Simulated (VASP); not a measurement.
All values below come from PBEsol GGA, VASP's PBE PAW potentials (set 64) (plane waves; VASP 6.6.1). For the first row: Numerical set-up: 400 eV cut-off, 9×9×9 Γ-centred mesh, tetrahedra with Blöchl corrections, potentials Al V_sv.

```
system                    energy (eV/atom)
------------------------  ----------------
Al3V (space group Pm-3m)           -5.6172
Al (fcc)                           -4.0930
V (bcc)                            -9.6347
```

The references are the elements' solids at the same level; no temperature or zero-point terms are added. The Al₃V cell is the cubic L1₂ structure, not the compound's stable tetragonal D0₂₂ form.

### Question
What is the formation energy per atom of Al₃V in this cubic L1₂ structure?

### Answer
The references average (3×(-4.0930) + 1×(-9.6347))/4 = -5.4784 eV, so the formation energy is -5.6172 − (-5.4784) = -0.139 eV/atom.
